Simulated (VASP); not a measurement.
OSZICAR of a VASP run on Cl:

File OSZICAR:
```
       N       E                     dE             d eps       ncg     rms           ort
SDA:   1    -0.234378111790E+00   -0.23438E+00    0.00000E+00     8   0.358E-02   0.000E+00
CGA:   2    -0.235611942000E+00   -0.12338E-02   -0.12398E-02     8   0.793E-03  -0.405E-04
CGA:   3    -0.235742508168E+00   -0.13057E-03   -0.13197E-03     8   0.634E-03   0.972E-05
CGA:   4    -0.235844941981E+00   -0.10243E-03   -0.10148E-03     8   0.117E-03  -0.204E-05
CGA:   5    -0.235865501533E+00   -0.20560E-04   -0.20744E-04     8   0.749E-04   0.104E-05
CGA:   6    -0.235874362024E+00   -0.88605E-05   -0.84802E-05     8   0.234E-04  -0.206E-05
CGA:   7    -0.235879091480E+00   -0.47295E-05   -0.47136E-05     8   0.796E-05   0.946E-06
CGA:   8    -0.235880098660E+00   -0.10072E-05   -0.10302E-05     8   0.492E-05   0.406E-06
CGA:   9    -0.235880940061E+00   -0.84140E-06   -0.85176E-06     8   0.101E-05   0.398E-06
   1 F= -.23588094E+00 E0= -.23202441E+00  d E =-.771305E-02  mag=     1.0000
```

Which electronic solver shows in the log?

It is steepest descent (the opening step of the all-band solvers) and then all-band conjugate gradients (ALGO = All or Conjugate). The INCAR had ALGO = All.

How was spin treated?

Collinear spin (ISPIN = 2): the summary line carries one mag value, 1.00 μB in the cell.

Can the final energy be trusted as converged?

The calculation finished and met its thresholds. It stopped with EDIFF = 1E-6, NELM = 200 (PW91 GGA, plane waves, VASP's PBE PAW potentials (set 64)). But the atom is not in its lowest state: the two spin-down p electrons are spread over three orbitals, with occupations of about 0.67 each, where whole occupations would give a lower energy.

The cell is a free atom in a box. The total moment is imposed (NUPDOWN = 1), which is right for chlorine's doublet ground state but doesn't fix which p orbital holds the hole.
